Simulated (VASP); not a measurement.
These are PBE GGA, VASP's PBE PAW potentials (set 64) (plane waves; VASP) values and carry that method's errors.

Input for VASP

### POSCAR
```
Al
1
    0.0000000000     2.0250000000     2.0250000000
    2.0250000000     0.0000000000     2.0250000000
    2.0250000000     2.0250000000     0.0000000000
Al
1
Direct
  0.0000000000   0.0000000000   0.0000000000
```

**KPOINTS**
```
Automatic mesh
0
Gamma
1 1 1
0 0 0
```

### INCAR
```
ALGO=Normal
EDIFF=1E-6
ENCUT=400
GGA=PE
ISIF=2
ISMEAR=0
LASPH=.True.
LCHARG=.False.
LREAL=.False.
LWAVE=.False.
NELM=100
PREC=Accurate
SIGMA=0.05
SYSTEM=Al
```

POTCAR, in this order: Al (PBE.64 set). Program: vasp_std.

What VASP printed:

File OSZICAR:
```
       N       E                     dE             d eps       ncg     rms          rms(c)
DAV:   1     0.888606979152E+00    0.88861E+00   -0.20995E+02    15   0.888E+01
DAV:   2    -0.138246723453E+00   -0.10269E+01   -0.10269E+01    15   0.154E+01
DAV:   3    -0.163251714469E+00   -0.25005E-01   -0.10681E-01    20   0.143E+00
DAV:   4    -0.173533207170E+00   -0.10281E-01   -0.75219E-02    15   0.104E+00
DAV:   5    -0.173730889691E+00   -0.19768E-03   -0.19647E-03    20   0.110E-01    0.374E+00
DAV:   6    -0.180896201392E+00   -0.71653E-02   -0.49414E-03    10   0.708E-01    0.213E+00
DAV:   7    -0.188616749795E+00   -0.77205E-02   -0.14828E-02    10   0.120E+00    0.212E-01
DAV:   8    -0.188789890607E+00   -0.17314E-03   -0.86767E-05    10   0.101E-01    0.221E-02
DAV:   9    -0.188788779484E+00    0.11111E-05   -0.15599E-06    10   0.842E-03    0.572E-03
DAV:  10    -0.188789036886E+00   -0.25740E-06   -0.21610E-07     5   0.460E-03
   1 F= -.18878904E+00 E0= -.16228834E+00  d E =-.530014E-01
```

OUTCAR:
```
------------------------ aborting loop because EDIFF is reached ----------------------------------------
  FORCE on cell =-STRESS in cart. coord.  units (eV):
  Direction    XX          YY          ZZ          XY          YZ          ZX
  --------------------------------------------------------------------------------------
  Total       -0.0112973     -0.0112973     -0.0112973      0.0000000      0.0000000     -0.0000000
  in kB       -1.0898817     -1.0898817     -1.0898817      0.0000000      0.0000000     -0.0000000
  external PRESSURE =      -1.0898817 kB  Pullay stress =       0.0000000 kB
  volume of cell :       16.61
      direct lattice vectors                 reciprocal lattice vectors
     0.000000000  2.025000000  2.025000000    -0.246913580  0.246913580  0.246913580
     2.025000000  0.000000000  2.025000000     0.246913580 -0.246913580  0.246913580
     2.025000000  2.025000000  0.000000000     0.246913580  0.246913580 -0.246913580
 POSITION                                       TOTAL-FORCE (eV/Angst)
 -----------------------------------------------------------------------------------
      0.00000      0.00000      0.00000         0.000000      0.000000     -0.000000
 -----------------------------------------------------------------------------------
    total drift:                                0.000000     -0.000000     -0.000000
  FREE ENERGIE OF THE ION-ELECTRON SYSTEM (eV)
  ---------------------------------------------------
  free  energy   TOTEN  =        -0.1887890369 eV

  energy  without entropy=       -0.1357876486  energy(sigma->0) =       -0.16228834
```
(Selected blocks of OUTCAR.)

The compound is Al in the fcc structure. The cell was not relaxed at this level. The k-mesh is the Γ point alone (spacing up to 2.69 per Å, 2π included), which is far too coarse for a metal with a one-atom cell. The run converged electronically, but its energy and pressure are artefacts of the mesh and not PBE values for bulk aluminium. A dense k-mesh is needed for those.
